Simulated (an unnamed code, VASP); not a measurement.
# TiTlCl3: VASP beside the unnamed code, part 2 of 2

Aim: how closely do two programs agree when they are given the same cell, functional and k mesh? The cell is generated by rule, not measured, and may not be a known phase. The cell is taken from a series of runs on this material, whose earlier steps may have relaxed, scaled, displaced or heated it; both programs get it as it stands.

VASP 6.6.1 and the unnamed code.

So far: Set-up; the unnamed code: relaxation of cell and atoms, PBE; VASP: relaxation of cell and atoms, PBE.

## (3) VASP: relaxation of cell and atoms, PBE (continued)

Level of this step: VASP Kohn-Sham DFT of a periodic cell, PBE, VASP PAW PBE potentials, recommended, no spin polarisation; plane waves and PAW (Tl_d, Ti_sv, Cl); invented cell (VASP).

Numbers of over 12 decimals in the logs are rounded to 6 here.

From OUTCAR (step 3):

```text
 ion  position               nearest neighbor table
   1  0.000  0.000  0.000-
   2  0.500  0.500  0.500-   3 2.58   4 2.58   5 2.58   3 2.58   4 2.58   5 2.58
   3  0.500  0.500  0.000-   2 2.58   2 2.58
   4  0.500  0.000  0.500-   2 2.58   2 2.58
   5  0.000  0.500  0.500-   2 2.58   2 2.58

----------------------------------------------------------------------------------------

  volume of cell :     138.0121

  direct lattice vectors                    reciprocal lattice vectors
     5.167800000  0.000000000  0.000000000     0.193505941  0.000000000  0.000000000
     0.000000000  5.167800000  0.000000000     0.000000000  0.193505941  0.000000000
     0.000000000  0.000000000  5.167800000     0.000000000  0.000000000  0.193505941

 Following reciprocal coordinates:
            Coordinates               Weight
  0.000000  0.000000  0.000000      1.000000
  0.250000  0.000000  0.000000      6.000000
  0.500000  0.000000  0.000000      3.000000
  0.250000  0.250000  0.000000     12.000000
  0.500000  0.250000  0.000000     12.000000
  0.500000  0.500000  0.000000      3.000000
  0.250000  0.250000  0.250000      8.000000
  0.500000  0.250000  0.250000     12.000000
  0.500000  0.500000  0.250000      6.000000
  0.500000  0.500000  0.500000      1.000000
   k-points           NKPTS =     10   k-points in BZ     NKDIM =     10   number of bands    NBANDS=     27
   number of dos      NEDOS =    301   number of ions     NIONS =      5
   total plane-waves  NPLWV =  74088
   dimension x,y,z NGX =    42 NGY =   42 NGZ =   42
   dimension x,y,z NGXF=    84 NGYF=   84 NGZF=   84
   ions per type =               1   1   3
   NGX,Y,Z   is equivalent  to a cutoff of  13.51, 13.51, 13.51 a.u.
   NGXF,Y,Z  is equivalent  to a cutoff of  27.02, 27.02, 27.02 a.u.
 SYSTEM =  unknown system
[...]
11      -6.9493      2.00000
     12      -6.9395      2.00000
     13      -1.7715      2.00000
     14      -1.0501      2.00000
     15      -0.4865      2.00000
     16      -0.4865      2.00000
     17       0.2808      2.00000
     18       0.2808      2.00000
     19       0.8385      2.00000
     20       1.2336      2.00000
     21       1.2336      2.00000
     22       1.7217      2.00000
     23       5.2454      2.00000
     24       6.1354      0.00000
     25       6.1935      0.00000
     26       6.1935      0.00000
     27       6.2411      0.00000

 k-point     4 :       0.2500    0.2500    0.0000
  band No.  band energies     occupation
      1     -52.1102      2.00000
      2     -28.4277      2.00000
      3     -28.4277      2.00000
      4     -28.4248      2.00000
      5     -11.7211      2.00000
      6     -11.2321      2.00000
      7     -11.2012      2.00000
      8      -6.9658      2.00000
      9      -6.9574      2.00000
     10      -6.9570      2.00000
     11      -6.9501      2.00000
     12      -6.9477      2.00000
     13      -1.8281      2.00000
     14      -0.9010      2.00000
     15      -0.6351      2.00000
     16      -0.5978      2.00000
     17       0.4312      2.00000
     18       0.6956      2.00000
     19       0.7351      2.00000
     20       0.9063      2.00000
     21       1.2835      2.00000
     22       1.4108      2.00000
     23       5.6916      1.98844
     24       5.7424      1.86279
     25       5.9991      0.00007
     26       6.4560      0.00000
     27       7.0384      0.00000

 k-point     5 :       0.5000    0.2500    0.0000
  band No.  band energies     occupation
      1     -52.1101      2.00000
      2     -28.4305      2.00000
      3     -28.4276      2.00000
      4     -28.4247      2.00000
      5     -11.5804      2.00000
      6     -11.2921      2.00000
      7     -11.2039      2.00000
      8      -6.9671      2.00000
      9      -6.9646      2.00000
     10      -6.9566      2.00000
     11      -6.9499      2.00000
     12      -6.9421      2.00000
     13      -1.9438      2.00000
     14      -1.3358      2.00000
     15      -0.4816      2.00000
     16      -0.3511      2.00000
     17       0.1692      2.00000
     18       0.3654      2.00000
     19       0.7331      2.00000
     20       0.8790      2.00000
     21       1.3189      2.00000
     22       1.5005      2.00000
     23       5.7294      1.92602
     24       6.2040      0.00000
     25       6.3917      0.00000
     26       6.4833      0.00000
     27       6.7596      0.00000

 k-point     6 :       0.5000    0.5000    0.0000
  band No.  band energies     occupation
      1     -52.1101      2.00000
      2     -28.4304      2.00000
      3     -28.4304      2.00000
      4     -28.4247      2.00000
      5     -11.4350      2.00000
      6     -11.2795      2.00000
      7     -11.2795      2.00000
      8      -6.9639      2.00000
      9      -6.9639      2.00000
     10      -6.9637      2.00000
     11      -6.9410      2.00000
     12      -6.9345      2.00000
     13      -2.1062      2.00000
     14      -1.6306      2.00000
     15      -0.4168      2.00000
     16      -0.1114      2.00000
     17       0.3040      2.00000
     18       0.3040      2.00000
     19       0.4543      2.00000
     20       0.4543      2.00000
     21       1.0482      2.00000
     22       1.7688      2.00000
     23       6.2176      0.00000
     24       6.2176      0.00000
     25       6.5486      0.00000
     26       6.6860      0.00000
     27       7.0080      0.00000

------------------------ aborting loop because EDIFF is reached ----------------------------------------

  FORCE on cell =-STRESS in cart. coord.  units (eV):
  Direction    XX          YY          ZZ          XY          YZ          ZX
  --------------------------------------------------------------------------------------
  augment   109.07824   109.07824   109.07824    -0.00000     0.00000    -0.00000
  -------------------------------------------------------------------------------------
  Total        0.0186939      0.0186939      0.0186939     -0.0000000     -0.0000000     -0.0000000
  in kB        0.2448353      0.2448353      0.2448353     -0.0000000     -0.0000000     -0.0000000
  external PRESSURE =       0.2448353 kB  Pullay stress =       0.0000000 kB

 VOLUME and BASIS-vectors are now :
 -----------------------------------------------------------------------------
  energy-cutoff  :      600.00
  volume of cell :      122.33
      direct lattice vectors                 reciprocal lattice vectors
     4.964157658  0.000000000 -0.000000000     0.201444045 -0.000000000 -0.000000000
     0.000000000  4.964157658 -0.000000000    -0.000000000  0.201444045 -0.000000000
     0.000000000  0.000000000  4.964157658     0.000000000  0.000000000  0.201444045

 POSITION                                       TOTAL-FORCE (eV/Angst)
 -----------------------------------------------------------------------------------
      0.00000      0.00000      0.00000        -0.000000     -0.000000      0.000000
      2.48208      2.48208      2.48208         0.000000      0.000000      0.000000
      2.48208      2.48208     -0.00000        -0.000000     -0.000000      0.000000
      2.48208      0.00000      2.48208        -0.000000     -0.000000      0.000000
      0.00000      2.48208      2.48208        -0.000000     -0.000000      0.000000
 -----------------------------------------------------------------------------------
    total drift:                                0.000000     -0.000000     -0.000000

  FREE ENERGIE OF THE ION-ELECTRON SYSTEM (eV)
  ---------------------------------------------------
  free  energy   TOTEN  =       -21.1744828079 eV

  energy  without entropy=      -21.1674358442  energy(sigma->0) =      -21.17095933

 reached required accuracy - stopping structural energy minimisation

[... 4 further parts left out ...]
```

CONTCAR:

```
TiTlCl3
   1.00000000000000
     4.9641576583137335    0.0000000000000000   -0.0000000000000000
     0.0000000000000000    4.9641576583137326   -0.0000000000000000
     0.0000000000000000    0.0000000000000000    4.9641576583137326
  Tl              Ti              Cl
     1     1     3
Direct
     0.0000000000000000    0.0000000000000000    0.0000000000000000
     0.5000000000000000    0.5000000000000000    0.5000000000000000
     0.5000000000000000    0.5000000000000000    0.0000000000000000
     0.5000000000000000    0.0000000000000000    0.5000000000000000
     0.0000000000000000    0.5000000000000000    0.5000000000000000
```

This run has no spin polarisation, so a moment on Ti, if there is one, isn't seen.

## (4) Differences

Known differences besides the potentials themselves: the cutoff is 420 eV in the unnamed code and 600 eV in VASP; the unnamed code adds a Pulay correction to the stress that steers its cell, VASP none. Total energies have different zeros and are not compared.

Compared:

| quantity | unnamed code | VASP | difference |
| --- | --- | --- | --- |
| volume (Å³) | 122.26 | 122.33 | -0.06 % |
| edge a after relaxation, in the typed setting (Å) | 4.963 | 4.964 | -0.02 % |

## (5) Summary of results

| Property | Result |
| --- | --- |
| difference in volume (relaxation of cell and atoms, PBE) | -0.061 % |

The difference in volume is -0.061 % (relaxation of cell and atoms, PBE), within the 1.2 % picked in this series as the mark of a large difference, as far as the stopping tolerances let one tell. How closely two codes agree says nothing of how well the functional describes the real material.

What the underlying runs cost (cell relaxation, PBE, TiTlCl3, 5 atoms, k-mesh 4×4×4), on shared hosts:

| program | cutoff | hardware | wall time |
| --- | --- | --- | --- |
| VASP | 600 eV | 1 MPI rank of an x86-64 processor (model not recorded) | not given |
| unnamed code | 420 eV | 4 threads of Intel Xeon Platinum 8559C (Emerald Rapids) | 2.5 s |

[Lines on the potential files, build, host, timing and source positions are cut from VASP's logs without a mark.]

[Logs are printed without paths, hosts, clocks, repeated set-up lines and the standing remarks that a program may print on its own settings, such as how far it seeks lower states.]

[Hosts, paths, dates, database ids (printed as entryN), source tags and the programs' standing remarks are cut or masked in the printed files.]

[VASP runs that did not converge can be left out without a line of their own.]
